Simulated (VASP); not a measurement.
VASP runs on Au (fcc) share one base input (PBE GGA, plane waves, VASP's PBE PAW potentials (set 64)) and change the settings named in each case.

### POSCAR
```
Au
1
    0.0000000000     2.0400000000     2.0400000000
    2.0400000000     0.0000000000     2.0400000000
    2.0400000000     2.0400000000     0.0000000000
Au
1
Direct
  0.0000000000   0.0000000000   0.0000000000
```

### INCAR
```
SYSTEM = Au
PREC = Accurate
ENCUT = 550
EDIFF = 1E-7
NELM = 100
ALGO = Normal
LREAL = .FALSE.
LASPH = .TRUE.
ISMEAR = 1
SIGMA = 0.1
GGA = PE
LMAXMIX = 6
LWAVE = .FALSE.
LCHARG = .FALSE.
ISIF = 2
```

**KPOINTS**
```
Automatic
0
Gamma
 13 13 13
```

POTCAR, in this order: Au (PBE.64 set). Program: vasp_std.

| change | electronic steps |
|---|---|
| base run | 11 |
| NBANDS = 7, NEDOS = 601 | 11 |
| NBANDS = 8, NEDOS = 601 | 11 |
| NBANDS = 10, NEDOS = 601 | 11 |
| NBANDS = 14, NEDOS = 601 | 11 |
| NBANDS = 22, NEDOS = 601 | 11 |
| NBANDS = 38, NEDOS = 601 | 11 |
| NBANDS = 70, NEDOS = 601 | 11 |
| NBANDS = 134, NEDOS = 601 | 11 |

The compound is Au in the fcc structure. The cell was not relaxed at this level.
